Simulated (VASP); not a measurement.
# Rb3Ba (Pm-3m) in VASP: a series of runs

The runs below take Rb3Ba through single point, with r2SCAN.

Program: VASP 6.6.1. These are calculated values, not measurements. Logs are shortened: lines on timing, memory, paths and dates and some standing lists are left out, and cuts for length are marked.

## Step 1: The cell of the first run

The structure is cubic, space group Pm-3m (No. 221). The conventional cell has a = 7.049 Å, b = 7.049 Å, c = 7.049 Å, α = 90.00°, β = 90.00°, γ = 90.00°.

## Step 2: Single point, r2SCAN

POSCAR reads:

```
Rb3Ba
1.0
    7.0487674289      0.0000000000      0.0000000000
    0.0000000000      7.0487674289      0.0000000000
    0.0000000000      0.0000000000      7.0487674289
Ba Rb
1 3
Direct
    0.0000000000      0.0000000000      0.0000000000
    0.0000000000      0.5000000000      0.5000000000
    0.5000000000      0.0000000000      0.5000000000
    0.5000000000      0.5000000000      0.0000000000
```

INCAR.step1 reads:

```
ALGO     = Normal         # electronic algorithm
EDIFF    = 1E-5           # SCF threshold, eV
ENCUT    = 550            # plane-wave cutoff, eV
GGA      = PE             # functional
GGA_COMPAT= False        
ISMEAR   = -1             # smearing method
LASPH    = True           # aspherical terms in the spheres
LCHARG   = False          # write CHGCAR
LREAL    = False          # projectors in reciprocal space
LWAVE    = True           # write WAVECAR
NBANDS   = 26             # bands
NELM     = 120            # most SCF steps
PREC     = Accurate       # precision mode
SIGMA    = 0.1            # smearing width, eV
```

INCAR.step2 reads:

```
ALGO     = Normal         # electronic algorithm
EDIFF    = 1E-6           # SCF threshold, eV
ENCUT    = 550            # plane-wave cutoff, eV
GGA_COMPAT= False        
ISIF     = 2              # what is computed and relaxed
ISMEAR   = -1             # smearing method
ISTART   = 1            
LASPH    = True           # aspherical terms in the spheres
LCHARG   = False          # write CHGCAR
LMIXTAU  = True         
LREAL    = False          # projectors in reciprocal space
LWAVE    = False          # write WAVECAR
METAGGA  = R2SCAN         # meta-GGA
NBANDS   = 26             # bands
NELM     = 120            # most SCF steps
PREC     = Accurate       # precision mode
SIGMA    = 0.1            # smearing width, eV
```

KPOINTS reads:

```
k-points
0
Gamma
  3 3 3
```

Potentials or basis: VASP PAW PBE potentials, release 64 (Ba_sv, Rb_sv).

Started as:

```console
$ cat potpaw_PBE.64/Ba_sv/POTCAR potpaw_PBE.64/Rb_sv/POTCAR > POTCAR
$ cp INCAR.step1 INCAR
$ mpirun -np 1 vasp_std > vasp.out
$ cp INCAR.step2 INCAR
$ mpirun -np 1 vasp_std > vasp.out
```

OUTCAR:

```text
EDIFF = 1E-6
   ENCUT = 550
   ISIF = 2
   ISMEAR = -1
   ISTART = 1
   LASPH = True
   LREAL = False
   METAGGA = R2SCAN
   NELM = 120
   PREC = Accurate

 ion  position               nearest neighbor table
   1  0.000  0.000  0.000-   2 4.98   3 4.98   4 4.98   2 4.98   3 4.98   2 4.98   4 4.98   2 4.98
                             3 4.98   4 4.98   3 4.98   4 4.98
   2  0.000  0.500  0.500-   1 4.98   3 4.98   4 4.98   1 4.98   4 4.98   1 4.98   3 4.98   1 4.98
                             3 4.98   4 4.98   4 4.98   3 4.98
   3  0.500  0.000  0.500-   1 4.98   2 4.98   4 4.98   1 4.98   4 4.98   2 4.98   4 4.98   4 4.98
                             1 4.98   2 4.98   1 4.98   2 4.98
   4  0.500  0.500  0.000-   1 4.98   2 4.98   3 4.98   2 4.98   3 4.98   1 4.98   3 4.98   3 4.98
                             1 4.98   2 4.98   2 4.98   1 4.98

  LATTYP: Found a simple cubic cell.
 ALAT       =     7.0487674289

  Lattice vectors:

 A1 = (   7.0487674289,   0.0000000000,   0.0000000000)
 A2 = (   0.0000000000,   7.0487674289,   0.0000000000)
 A3 = (   0.0000000000,   0.0000000000,   7.0487674289)

Analysis of symmetry for initial positions (statically):
=====================================================================
 Subroutine PRICEL returns:
 Original cell was already a primitive cell.

 Routine SETGRP: Setting up the symmetry group for a
 simple cubic supercell.

 Subroutine GETGRP returns: Found 48 space group operations
 (whereof 48 operations were pure point group operations)
 out of a pool of 48 trial point group operations.

The static configuration has the point symmetry O_h .

Analysis of symmetry for dynamics (positions and initial velocities):
=====================================================================
 Subroutine PRICEL returns:
 Original cell was already a primitive cell.

 Routine SETGRP: Setting up the symmetry group for a
 simple cubic supercell.

 Subroutine GETGRP returns: Found 48 space group operations
 (whereof 48 operations were pure point group operations)
 out of a pool of 48 trial point group operations.

The dynamic configuration has the point symmetry O_h .

 Subroutine INISYM returns: Found 48 space group operations
 (whereof 48 operations are pure point group operations),
 and found     1 'primitive' translations

----------------------------------------------------------------------------------------

                                     Primitive cell

  volume of cell :     350.2189

  direct lattice vectors                    reciprocal lattice vectors
     7.048767429  0.000000000  0.000000000     0.141868775  0.000000000  0.000000000
     0.000000000  7.048767429  0.000000000     0.000000000  0.141868775  0.000000000
     0.000000000  0.000000000  7.048767429     0.000000000  0.000000000  0.141868775

  length of vectors
     7.048767429  7.048767429  7.048767429     0.141868775  0.141868775  0.141868775

  position of ions in fractional coordinates (direct lattice)
     0.000000000  0.000000000  0.000000000
     0.000000000  0.500000000  0.500000000
     0.500000000  0.000000000  0.500000000
     0.500000000  0.500000000  0.000000000

  ion indices of the primitive-cell ions
   primitive index   ion index
                 1           1
                 2           2
                 3           3
                 4           4

----------------------------------------------------------------------------------------

 KPOINTS: k-points

Automatic generation of k-mesh.
 Grid dimensions read from file:
 generate k-points for:    3    3    3

 Generating k-lattice:

  Cartesian coordinates                     Fractional coordinates (reciprocal lattice)
     0.047289592  0.000000000  0.000000000     0.333333333  0.000000000  0.000000000
     0.000000000  0.047289592  0.000000000     0.000000000  0.333333333  0.000000000
     0.000000000  0.000000000  0.047289592     0.000000000  0.000000000  0.333333333

  Length of vectors
     0.047289592  0.047289592  0.047289592

  Shift w.r.t. Gamma in fractional coordinates (k-lattice)
     0.000000000  0.000000000  0.000000000

 Subroutine IBZKPT returns following result:
 ===========================================

 Found      4 irreducible k-points:

 Following reciprocal coordinates:
            Coordinates               Weight
  0.000000  0.000000  0.000000      1.000000
  0.333333  0.000000  0.000000      6.000000
  0.333333  0.333333  0.000000     12.000000
  0.333333  0.333333  0.333333      8.000000
   k-points           NKPTS =      4   k-points in BZ     NKDIM =      4   number of bands    NBANDS=     26
   number of dos      NEDOS =    301   number of ions     NIONS =      4
   total plane-waves  NPLWV = 157464
   dimension x,y,z NGX =    54 NGY =   54 NGZ =   54
   dimension x,y,z NGXF=   108 NGYF=  108 NGZF=  108
   ions per type =               1   3
   NGX,Y,Z   is equivalent  to a cutoff of  12.74, 12.74, 12.74 a.u.
   NGXF,Y,Z  is equivalent  to a cutoff of  25.47, 25.47, 25.47 a.u.
 SYSTEM =  unknown system
   PREC   = accura    normal or accurate (medium, high low for compatibility)
   ISTART =      1    job   : 0-new  1-cont  2-samecut
   ICHARG =      0    charge: 1-file 2-atom 10-const
   ISPIN  =      1    spin polarized calculation?
   LNONCOLLINEAR =      F non collinear calculations
   LSORBIT =      F    spin-orbit coupling
   LASPH  =      T    aspherical Exc in radial PAW
   ENCUT  =  550.0 eV  40.42 Ry    6.36 a.u.  13.48 13.48 13.48*2*pi/ulx,y,z
   NELM   =    120;   NELMIN=  2; NELMDL=  0     # of ELM steps
   EDIFF  = 0.1E-05   stopping-criterion for ELM
   LREAL  =      F    real-space projection
   EDIFFG = 0.1E-04   stopping-criterion for IOM
   NSW    =      0    number of steps for IOM
   IBRION =     -1    ionic relax: 0-MD 1-quasi-New 2-CG
   NFREE  =      0    steps in history (QN), initial steepest desc. (CG)
   ISIF   =      2    stress and relaxation
   ISYM   =      2    0-nonsym 1-usesym 2-fastsym
   POTIM  = 0.5000    time-step for ionic-motion
   TEBEG  =    0.0;   TEEND  =   0.0 temperature during run
   PSTRESS=    0.0 pullay stress
   NELECT =      37.0000    total number of electrons
   NUPDOWN=      -1.0000    fix difference up-down
   EMIN   =  10.00;   EMAX   =-10.00  energy-range for DOS
   EFERMI =   0.00;   METHOD = LEGACY
   ISMEAR =    -1;   SIGMA  =   0.10  broadening in eV -4-tet -1-fermi 0-gaus
   EFERMI_NEDOS =   21; number of points for ismear=-14 and -15
   IALGO  =     38    algorithm
   IMIX   =      4    mixing-type and parameters
     AMIX     =   0.40;   BMIX     =  1.00
     AMIX_MAG =   1.60;   BMIX_MAG =  1.00
  volume/ion in A,a.u.               =      87.55       590.85
  Fermi-wavevector in a.u.,A,eV,Ry     =   0.773919  1.462495  8.149220  0.598951
  Thomas-Fermi vector in A             =   1.875865
   LORBIT       =      0    0 simple, 1 ext, 2 COOP (PROOUT), +10 PAW based schemes
   METAGGA = R2SCAN    functional components
   LHFCALC =     F    Hartree Fock is set to
   AEXX    =    0.0000 exact exchange contribution
   IVDW    =     0    specifies the selected vdW correction
   LEPSILON=     F    determine dielectric tensor
   LRPA    =     F    only Hartree local field effects (RPA)
 non-spin polarized calculation
  energy-cutoff  :      550.00
  volume of cell :      350.22
 maximum number of plane-waves:     10291
 NGX is ok and might be reduce to    54
   NGX = 27   NGY = 27   NGZ = 27

 number of electron      37.0000001 magnetization

 Free energy of the ion-electron system (eV)
  ---------------------------------------------------
  ext. energy  EPLUGINS =         0.00000000
  ---------------------------------------------------
  free energy    TOTEN  =       -67.66245403 eV

  energy without entropy =      -67.46502752  energy(sigma->0) =      -67.56374078

 E-fermi :   0.2000     XC(G=0):  -6.0932

 val. band max:        0.1688942883   @ k =   0.3333   0.3333   0.3333
 cond. band min:       0.2218324880   @ k =   0.3333   0.3333   0.3333
 fundamental gap:      0.0529381997
 Fermi energy:         0.1999955042

 k-point     1 :       0.0000    0.0000    0.0000
  band No.  band energies     occupation
      1     -30.9648      2.00000
      2     -29.5015      2.00000
      3     -29.4965      2.00000
      4     -29.4965      2.00000
      5     -15.6490      2.00000
      6     -15.6490      2.00000
[... 18 lines left out ...]
     25       1.6649      0.00000
     26       1.6649      0.00000

 k-point     2 :       0.3333    0.0000    0.0000
  band No.  band energies     occupation
      1     -30.9648      2.00000
      2     -29.5005      2.00000
      3     -29.4976      2.00000
      4     -29.4965      2.00000
      5     -15.6496      2.00000
      6     -15.6488      2.00000
[... 18 lines left out ...]
     25       1.7697      0.00000
     26       1.9617      0.00000

 k-point     3 :       0.3333    0.3333    0.0000
  band No.  band energies     occupation
      1     -30.9648      2.00000
      2     -29.4996      2.00000
      3     -29.4978      2.00000
      4     -29.4972      2.00000
      5     -15.6498      2.00000
      6     -15.6496      2.00000
[... 18 lines left out ...]
     25       1.8697      0.00000
     26       1.9682      0.00000

 k-point     4 :       0.3333    0.3333    0.3333
  band No.  band energies     occupation
      1     -30.9648      2.00000
      2     -29.4990      2.00000
      3     -29.4978      2.00000
      4     -29.4978      2.00000
      5     -15.6499      2.00000
      6     -15.6499      2.00000
[... 18 lines left out ...]
     25       1.9028      0.00000
     26       1.9028      0.00000

------------------------ aborting loop because EDIFF is reached ----------------------------------------

  FORCE on cell =-STRESS in cart. coord.  units (eV):
  Direction    XX          YY          ZZ          XY          YZ          ZX
  --------------------------------------------------------------------------------------
  -------------------------------------------------------------------------------------
  Total        0.0722032      0.0722032      0.0722032     -0.0000000     -0.0000000      0.0000000
  in kB        0.3303145      0.3303145      0.3303145     -0.0000000     -0.0000000      0.0000000
  external PRESSURE =       0.3303145 kB  Pullay stress =       0.0000000 kB

 VOLUME and BASIS-vectors are now :
 -----------------------------------------------------------------------------
  energy-cutoff  :      550.00
  volume of cell :      350.22
      direct lattice vectors                 reciprocal lattice vectors
     7.048767429  0.000000000  0.000000000     0.141868775  0.000000000  0.000000000
     0.000000000  7.048767429  0.000000000     0.000000000  0.141868775  0.000000000
     0.000000000  0.000000000  7.048767429     0.000000000  0.000000000  0.141868775

 POSITION                                       TOTAL-FORCE (eV/Angst)
 -----------------------------------------------------------------------------------
      0.00000      0.00000      0.00000         0.000000      0.000000      0.000000
      0.00000      3.52438      3.52438         0.000000      0.000000      0.000000
      3.52438      0.00000      3.52438         0.000000      0.000000      0.000000
      3.52438      3.52438      0.00000         0.000000      0.000000      0.000000
 -----------------------------------------------------------------------------------
    total drift:                                0.000000      0.000000      0.000000

  FREE ENERGIE OF THE ION-ELECTRON SYSTEM (eV)
  ---------------------------------------------------
  free  energy   TOTEN  =       -67.6624540339 eV

  energy  without entropy=      -67.4650275192  energy(sigma->0) =      -67.56374078
```

Wall time 2.9 min (1 thread of Intel Xeon (Emerald Rapids), shared host); peak memory 0.44 GiB.

What came out:

| Quantity | Value |
| --- | --- |
| Free energy | -67.6625 eV |
| Pressure | 0.0 GPa |
| Band gap on the k mesh | zero (an odd number of electrons rules out a gap without spin polarisation) |

Caveat: the PAW data sets were made with another functional, which shifts forces and pressure a little; spin-orbit coupling is left out, which moves the levels of the heavy elements.

## Step 3: Single point, r2SCAN

This run uses another cell than the first one, of 89.31 Å³/atom.

POSCAR reads:

```
Rb3Ba
1.0
    7.0954493683      0.0000000000      0.0000000000
    0.0000000000      7.0954493683      0.0000000000
    0.0000000000      0.0000000000      7.0954493683
Ba Rb
1 3
Direct
    0.0000000000      0.0000000000      0.0000000000
    0.0000000000      0.5000000000      0.5000000000
    0.5000000000      0.0000000000      0.5000000000
    0.5000000000      0.5000000000      0.0000000000
```

INCAR.step1 reads:

```
SYSTEM = Rb3Ba
  ALGO = Normal
  EDIFF = 1E-5
  ENCUT = 550
  GGA = PE
  GGA_COMPAT = .False.
  ISMEAR = -1
  LASPH = .True.
  LCHARG = .False.
  LREAL = .False.
  LWAVE = .True.
  NBANDS = 26
  NELM = 120
  PREC = Accurate
  SIGMA = 0.1
```

INCAR.step2 reads:

```
SYSTEM = Rb3Ba
  ALGO = Normal
  EDIFF = 1E-6
  ENCUT = 550
  GGA_COMPAT = .False.
  ISIF = 2
  ISMEAR = -1
  ISTART = 1
  LASPH = .True.
  LCHARG = .True.
  LELF = .True.
  LMIXTAU = .True.
  LREAL = .False.
  LVHAR = .True.
  LWAVE = .False.
  METAGGA = R2SCAN
  NBANDS = 26
  NELM = 120
  PREC = Accurate
  SIGMA = 0.1
```

KPOINTS reads:

```
k-points
0
Gamma
  3 3 3
  0 0 0
```

Potentials or basis: VASP PAW PBE potentials, release 64 (Ba_sv, Rb_sv).

Started as:

```console
$ cat potpaw_PBE.64/Ba_sv/POTCAR potpaw_PBE.64/Rb_sv/POTCAR > POTCAR
$ cp INCAR.step1 INCAR
$ mpirun -np 1 vasp_std > vasp.out
$ cp INCAR.step2 INCAR
$ mpirun -np 1 vasp_std > vasp.out
```

Run time: 6.7 min. Hardware: 1 thread of Intel Xeon (Emerald Rapids), shared host; peak memory 0.44 GiB.

The run converged. Its results:

| Property | Result |
| --- | --- |
| Free energy | -67.6624 eV |
| Pressure | 0.0 GPa |
| Band gap on the k mesh | zero (an odd number of electrons rules out a gap without spin polarisation) |

Levels at points of the mesh, in eV from the Fermi level:
```
           k point  band 15  band 16  band 17  band 18  band 19  band 20  band 21  band 22
(0.00, 0.00, 0.00)   -13.22   -13.22    -2.21     0.11     0.11     0.74     1.00     1.00
```

Caveat: the PAW data sets were made with another functional, which shifts forces and pressure a little; spin-orbit coupling is left out, which moves the levels of the heavy elements.

The gap in the log of VASP goes by the Fermi energy; the results here count the filled bands.